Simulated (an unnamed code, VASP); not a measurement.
# PtSeS (1T-PtSSe 4 layers, AA): VASP beside the unnamed code

Aim: how closely do two programs agree when they are given the same cell, functional and k mesh? The cell is taken from a series of runs on this material, whose earlier steps may have relaxed, scaled, displaced or heated it; both programs get it as it stands.

Method: plane waves, with VASP 6.6.1 beside it; PBE with D3(BJ), in the unnamed code.

## (1) Set-up

The cell holds 12 atoms: 4 Se, 4 Pt and 4 S. Its edges and angles: a = 3.663 Å, b = 3.663 Å, c = 34.825 Å, α = 90.0°, β = 90.0°, γ = 120.0°. Vacuum lies along c.

## (2) the unnamed code: single point, PBE with D3(BJ)

The unnamed code runs on its PAW soft_1 files.

With cell and atoms fixed, the geometry can't cause a difference; cores, projectors, grids and the points listed under the comparison can.

input.yaml

```yaml
crystal:
  lattice:
    - [3.663209536, 0.0, 0.0]
    - [-1.831604768, 3.1724325176, 0.0]
    - [0.0, 0.0, 34.824553028]
  atoms:
    - { symbol: Se, position: [0.6666666667, 0.3333333333, 0.2584383493] }
    - { symbol: Pt, position: [0.0, 0.0, 0.2970876872] }
    - { symbol: S, position: [0.3333333333, 0.6666666667, 0.3309633523] }
    - { symbol: Se, position: [0.6666666667, 0.3333333333, 0.3961754724] }
    - { symbol: Pt, position: [0.0, 0.0, 0.4340904179] }
    - { symbol: S, position: [0.3333333333, 0.6666666667, 0.4681978333] }
    - { symbol: Se, position: [0.6666666667, 0.3333333333, 0.5326878595] }
    - { symbol: Pt, position: [0.0, 0.0, 0.5705220945] }
    - { symbol: S, position: [0.3333333333, 0.6666666667, 0.6046028214] }
    - { symbol: Se, position: [0.6666666667, 0.3333333333, 0.6694894265] }
    - { symbol: Pt, position: [0.0, 0.0, 0.7068771679] }
    - { symbol: S, position: [0.3333333333, 0.6666666667, 0.7415616507] }
kpoints:
  mp_grid: { grid: [18, 18, 1] }
  band_path:
    path: [[0, 0, 0], [0.5, 0, 0], [0.33333333, 0.33333333, 0], [0, 0, 0]]
    npoints: 16
hamiltonian:
  xc: pbe
  dispersion: d3bj
  pseudopotentials: { kind: paw, paw: { folder: soft_1 } }
scf:
  occupations: { method: fermi_dirac, width: 0.02585 }
  convergence: { dr2_threshold: 1.0e-10 }
efield:
  axis: 3
  dipole_correction: true
  ramp_position: 0.97
  ramp_width: 0.06
  amplitude: 0
output:
  dos: { projected: true, e_range: [-6, 5] }
  write_potential: true
  write_density: true
  volumetric_format: npy
  elf: true
```

Command:

```
$ dft run input.yaml --threads 4 --pin off --max-ram 12288MiB --backend cpu --events-out ev --progress --plain --runs-dir out
```

Numbers of over 12 decimals in the logs are rounded to 6 here.

What it wrote:

```text
Engine: dft, x86_64-unknown-linux-gnu
Pseudopotentials: kind: paw
Pseudopotential: Se, paw, valence charge 16, recommended cutoff 420 eV (normal), soft_1/Se.paw
Pseudopotential: Pt, paw, valence charge 18, recommended cutoff 420 eV (normal), soft_1/Pt.paw
Pseudopotential: S, paw, valence charge 6, recommended cutoff 420 eV (normal), soft_1/S.paw
Functional definition: PBE
  parameter kappa = 0.804
  parameter beta = 0.066725
  exchange = pbe_x(kappa = kappa, mu = beta*pi^2/3)
  correlation = pbe_c(beta = beta)
Crystal: 12 atoms, lattice volume = 404.706 Å³
Basis set: ecut = 420 eV, 7869 PW (Γ)
Bands: 96, of which v1, the nominal top of the filled ones, is band 80 counted from 1 (79 counted from 0)
Symmetry: 6 space group operations
Space group: P3m1 (ITA 156), of the structure as read, at distance tolerance 7.4e-5 Å
k-points: 37 of 324 (time reversal used)
Non-local potential: Se, projectors of the file, l = 0: 2, l = 1: 2, l = 2: 3, l = 3: 1
Non-local potential: Pt, projectors of the file, l = 0: 3, l = 1: 2, l = 2: 2, l = 3: 1
Non-local potential: S, projectors of the file, l = 0: 2, l = 1: 2, l = 2: 1
PAW form: soft (Blöchl's): semilocal exchange-correlation on the pseudo side does not see the compensation charge
PAW one-centre angular grid: Se, 590 points (default); XC on 64 Gauss nodes
PAW one-centre angular grid: Pt, 590 points (default); XC on 64 Gauss nodes
PAW one-centre angular grid: S, 110 points (default); XC on 64 Gauss nodes
Initial density: superposition of atomic densities (neutral atoms: chi_scale 0, normalization atom)
Initial wavefunctions: pseudopotential atomic-orbital guess
Functional: x = pbe(κ = 0.804, μ = 0.219515), c = pbe(β = 0.066725)
SCF iter   1: F=—  HF=-75596.567319 eV  |F-HF|=—  |Δ(HF+E_count)|=         —  Δρ=6.74e-2  dr2=2.26e1  ethr=3.10e-3  p=-0.000 e·Å  D=-1.50e-6 V/Å  ΔV_dip=0.00 eV  dr2_dipole=8.97e-1  V_vac-E_F(+/−)=4.59/4.59 eV  ⟨swp⟩=8.4  Hψ=15577  notcnv=0  defer=19
efield: sawtooth ramp at fractional position 0.9700 (set: `efield.ramp_position`, or a place that a band, a saddle search or an elastic batch's reference lends), width 0.0600; the density the first Hamiltonian is built on has a dipole p = -0.000 e·Å; the dipole correction subtracts the counter field D = -1.50e-6 V/Å, which shifts the + side's vacuum level by +0.00 eV against the − side's; the planar-averaged density in the ramp window peaks in size at 9.5e-6 e/Å³
preconditioner: auto → Resta (q_TF=auto, 2.337 Å⁻¹)  ε∞=4.5  [insulator: Δε(μ)=0.793 eV  Ē_g=9.205 eV  σ=0.026 eV  W_gap=1.00  n_scr=102 (ndim 8)  ℏωp=17.3 eV  f_vac=0.436  D(μ)=0.00/eV (n_scr^D=0)  ε∞_Penn≈4.5  vacuum switching on, ρ_ref=6.1e-3 e/Å³]
SCF iter   2: F=—  HF=-75595.099038 eV  |F-HF|=—  |Δ(HF+E_count)|=    1.47e0  Δρ=4.16e-2  dr2=2.92e2  ethr=3.10e-3  p=-0.225 e·Å  D=-1.01e-1 V/Å  ΔV_dip=3.50 eV  dr2_dipole=2.46e2  V_vac-E_F(+/−)=7.44/3.94 eV  ⟨swp⟩=3.3  Hψ=7584  notcnv=0  defer=294  recentre
preconditioner: auto → LDOS  [metal: Δε(μ)=0.006 eV  Ē_g=9.292 eV  σ=0.026 eV  W_gap=0.06  n_scr=102 (ndim 8)  ℏωp=17.3 eV  f_vac=0.437  D(μ)=9.02/eV (n_scr^D=40)  β→1.0]
SCF iter   3: F=—  HF=-75593.607363 eV  |F-HF|=—  |Δ(HF+E_count)|=    1.49e0  Δρ=3.54e-2  dr2=6.69e0  ethr=3.10e-3  p=-0.024 e·Å  D=-1.06e-2 V/Å  ΔV_dip=0.37 eV  dr2_dipole=7.83e-1  V_vac-E_F(+/−)=4.88/4.51 eV  ⟨swp⟩=3.0  Hψ=6528  notcnv=0  defer=296
SCF iter   4: F=—  HF=-75593.149297 eV  |F-HF|=—  |Δ(HF+E_count)|=   4.58e-1  Δρ=1.78e-2  dr2=4.86e0  ethr=3.10e-3  p=-0.032 e·Å  D=-1.45e-2 V/Å  ΔV_dip=0.50 eV  dr2_dipole=8.54e-1  V_vac-E_F(+/−)=5.64/5.13 eV  ⟨swp⟩=3.0  Hψ=7417  notcnv=0  defer=296
SCF iter   5: F=—  HF=-75592.582132 eV  |F-HF|=—  |Δ(HF+E_count)|=   5.67e-1  Δρ=4.53e-3  dr2=6.72e-1  ethr=3.04e-3  p=-0.035 e·Å  D=-1.56e-2 V/Å  ΔV_dip=0.54 eV  dr2_dipole=5.80e-1  V_vac-E_F(+/−)=5.12/4.57 eV  ⟨swp⟩=2.3  Hψ=4736  notcnv=0  defer=296
SCF iter   6: F=—  HF=-75592.578266 eV  |F-HF|=—  |Δ(HF+E_count)|=   3.87e-3  Δρ=3.16e-3  dr2=6.27e-1  ethr=4.20e-4  p=-0.065 e·Å  D=-2.90e-2 V/Å  ΔV_dip=1.01 eV  dr2_dipole=2.38e-1  V_vac-E_F(+/−)=5.52/4.51 eV  ⟨swp⟩=2.4  Hψ=4505  notcnv=0  defer=296
SCF iter   7: F=—  HF=-75592.554876 eV  |F-HF|=—  |Δ(HF+E_count)|=   2.34e-2  Δρ=1.20e-3  dr2=2.41e-1  ethr=3.92e-4  p=-0.059 e·Å  D=-2.66e-2 V/Å  ΔV_dip=0.93 eV  dr2_dipole=2.08e-1  V_vac-E_F(+/−)=5.37/4.44 eV  ⟨swp⟩=2.0  Hψ=3670  notcnv=0  defer=296
SCF iter   8: F=—  HF=-75592.546477 eV  |F-HF|=—  |Δ(HF+E_count)|=   8.40e-3  Δρ=7.92e-4  dr2=1.11e-1  ethr=1.50e-4  p=-0.068 e·Å  D=-3.06e-2 V/Å  ΔV_dip=1.06 eV  dr2_dipole=9.71e-2  V_vac-E_F(+/−)=5.46/4.40 eV  ⟨swp⟩=1.9  Hψ=3942  notcnv=0  defer=296
SCF iter   9: F=—  HF=-75592.540854 eV  |F-HF|=—  |Δ(HF+E_count)|=   5.62e-3  Δρ=3.98e-4  dr2=1.83e-3  ethr=6.95e-5  p=-0.082 e·Å  D=-3.66e-2 V/Å  ΔV_dip=1.27 eV  dr2_dipole=4.44e-4  V_vac-E_F(+/−)=5.60/4.32 eV  ⟨swp⟩=1.9  Hψ=4417  notcnv=0  defer=296
[...]
SCF iter  15: F=—  HF=-75592.540892 eV  |F-HF|=—  |Δ(HF+E_count)|=   3.41e-9  Δρ=1.02e-6  dr2=5.82e-8  ethr=5.84e-11  p=-0.084 e·Å  D=-3.75e-2 V/Å  ΔV_dip=1.30 eV  dr2_dipole=1.25e-8  V_vac-E_F(+/−)=5.62/4.32 eV  ⟨swp⟩=2.7  Hψ=4927  notcnv=0  defer=296
SCF iter  16: F=—  HF=-75592.540892 eV  |F-HF|=—  |Δ(HF+E_count)|=   1.88e-9  Δρ=4.61e-7  dr2=3.88e-9  ethr=3.63e-11  p=-0.084 e·Å  D=-3.75e-2 V/Å  ΔV_dip=1.30 eV  dr2_dipole=4.61e-10  V_vac-E_F(+/−)=5.62/4.32 eV  ⟨swp⟩=2.0  Hψ=3900  notcnv=0  defer=296
SCF iter  17: F=—  HF=-75592.540892 eV  |F-HF|=—  |Δ(HF+E_count)|=  4.66e-10  Δρ=1.79e-7  dr2=7.74e-10  ethr=2.43e-12  p=-0.084 e·Å  D=-3.75e-2 V/Å  ΔV_dip=1.30 eV  dr2_dipole=1.05e-11  V_vac-E_F(+/−)=5.62/4.32 eV  ⟨swp⟩=2.2  Hψ=4476  notcnv=0  defer=296
SCF iter  18: F=—  HF=-75592.540892 eV  |F-HF|=—  |Δ(HF+E_count)|=  2.04e-10  Δρ=7.63e-8  dr2=1.64e-10  ethr=1.00e-12  p=-0.084 e·Å  D=-3.75e-2 V/Å  ΔV_dip=1.30 eV  dr2_dipole=1.91e-11  V_vac-E_F(+/−)=5.62/4.32 eV  ⟨swp⟩=1.5  Hψ=3500  notcnv=0  defer=296
SCF iter  19: F=-75592.540892 eV  HF=-75592.540892 eV  |F-HF|=1.46e-11  |Δ(HF+E_count)|=  7.28e-11  Δρ=2.78e-8  dr2=8.09e-12  ethr=1.00e-12  p=-0.084 e·Å  D=-3.75e-2 V/Å  ΔV_dip=1.30 eV  dr2_dipole=1.82e-12  V_vac-E_F(+/−)=5.62/4.32 eV  ⟨swp⟩=13.8  Hψ=12325  notcnv=0
SCF 1 converged in 19 iterations: F = -75592.540892 eV  dr2 = 8.09e-12
  greatest PAW one-centre occupation: 1.000 electrons in one spin orbital (limit 2), on the Pt atom at site 7 (counted from 0), in its partial waves of l = 0
NSCF: frozen V_eff on 49 k-points
efield: sawtooth ramp at fractional position 0.9700 (kept from the solve that this one continues, or follows in the run), width 0.0600; the density the first Hamiltonian is built on has a dipole p = -0.084 e·Å; the dipole correction subtracts the counter field D = -3.75e-2 V/Å, which shifts the + side's vacuum level by +1.30 eV against the − side's; the planar-averaged density in the ramp window peaks in size at 9.8e-6 e/Å³
WARN: The output density's exchange-correlation potential varies sharply where the density is thin. Do not read a vacuum level from v_tot or v_xc, or from such a field of the output density. On a cell that repeats whose density bears no net charge and no dipole along the vacuum's axis use v_es (v_loc + v_h of the components); under efield.dipole_correction with no amplitude use v_es + v_field, which holds any externa [...]
SCF converged after 19 iterations
Free energy (F): -75592.540892 eV
Harris-Foulkes:  -75592.540892 eV  (|F-HF|=1.46e-11)
Internal energy: -75592.535684 eV  (E = F + TS)
E sigma→0 (E₀):  -75592.538288 eV
Entropy (-TS):   -0.005208 eV (-0.434 meV/atom)
Fermi energy:    4.834875 eV
Dipole field:    D = -0.037452 V/Å  (p = -0.083763 e·Å, saw-weighted, corrected)
Work function:   Φ+ = 5.6240 eV   Φ− = 4.3197 eV
Levels:          The Fermi level and band energies are counted from a zero that moves with the ramp; work functions are not
--- Per-component energies (eV) ---
  E_band       = -3780.621991
  E_kinetic    = 3247.522911
  E_local      = -266529.925563  (includes V_loc(G=0)·N_el)
  E_nonlocal   = -464.434721
  E_hartree    = 131904.465086
  E_xc         = -1625.334688
  E_vxc        = -1778.243210  (∫ρ·V_xc dr)
  E_paw        = -48889.772149  (= ΣΔE_a)
  E_vpaw       = -2062.828141  (= ΣTr[D̂ρ^β])
  E_aug_tail   = 0.003084  (compensation charges beyond the density's cutoff)
  E_efield     = 0.001569  (sawtooth field / dipole correction)
  E_vefield    = -1.646734  (∫n·V_field dr)
  E_ewald      = 106770.003824
  E_disp       = -5.065036  (pairwise vdW)
  E_smearing   = -0.005208  (= −TS)
  E_closure    = 0.000000  (closes the sum)
  Σ components = -75592.540892   (vs F -75592.540892, Δ=0.00e0)
--- Band table (eV; the first three rows and the last of 37) ---
  k-point 0: bands = [... 76 lower, 3.8340, 3.8340, 4.2576, 4.9827, 6.0649, 6.0649, 6.4470, 6.4470, ... 12 higher]
  k-point 1: bands = [... 76 lower, 3.8563, 3.9066, 4.4294, 4.9454, 5.9344, 5.9961, 6.2550, 6.3950, ... 12 higher]
  k-point 2: bands = [... 76 lower, 3.9388, 4.2653, 4.4608, 4.8295, 5.6837, 5.8373, 6.0055, 6.2138, ... 12 higher]
  k-point 36: bands = [... 76 lower, 2.7267, 2.8951, 3.0371, 3.4062, 4.7412, 5.1896, 5.3864, 5.7447, ... 12 higher]
```

The job ended after 51 s (4 threads of Intel Xeon Platinum 8559C (Emerald Rapids), shared host; peak memory 2.1 GiB).

Reading the cycles: dr2 is the Hartree energy of the density residual (eV), the measure of convergence; HF is the Harris–Foulkes estimate of the energy, which meets the free energy F at convergence.

(Continued in part 2 of 2.)

[Lines on the potential files, build, host, timing and source positions are cut from VASP's logs without a mark.]

[Logs are printed without paths, hosts, clocks, repeated set-up lines and the standing remarks that a program may print on its own settings, such as how far it seeks lower states.]

[Hosts, paths, dates, database ids (printed as entryN), source tags and the programs' standing remarks are cut or masked in the printed files.]

[VASP runs that did not converge can be left out without a line of their own.]
